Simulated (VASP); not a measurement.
O at a quarter monolayer on a four-layer 2×2 slab of Ir (fcc) (100), all atoms relaxed within the symmetry of the starting site, so O can't slide sideways and an end needn't be a minimum. The surface is unreconstructed, though real clean Ir(100) reconstructs. Calculation: PBE GGA, VASP's PBE PAW potentials (set 64) (plane waves; VASP). Settings: PREC = Normal, EDIFF = 1E-5, 400 eV cut-off, 5×5×1 Γ-centred mesh, first-order Methfessel-Paxton smearing of 0.10 eV, potentials Ir O.

Adsorption energies count from the clean slab and half a O2 molecule; negative means bound. No zero-point terms. Semilocal functionals overbind O₂.

### Question
Starting from the sites ontop, bridge, which ends lowest, and with what geometry?

### Answer
The start at bridge.
```json
[
 {"starting site": "ontop", "adsorption energy (eV)": "-1.19", "Ir neighbours at the end": "1", "shortest bond to Ir (Å)": "1.77", "height above the top layer (Å)": "1.88", "change of the top face's work function (eV)": "+0.69"},
 {"starting site": "bridge", "adsorption energy (eV)": "-2.07", "Ir neighbours at the end": "2", "shortest bond to Ir (Å)": "1.93", "height above the top layer (Å)": "1.35", "change of the top face's work function (eV)": "+0.27"}
]
```

Runs of the series that failed, ran out of time, didn't relax or are held back are left out.
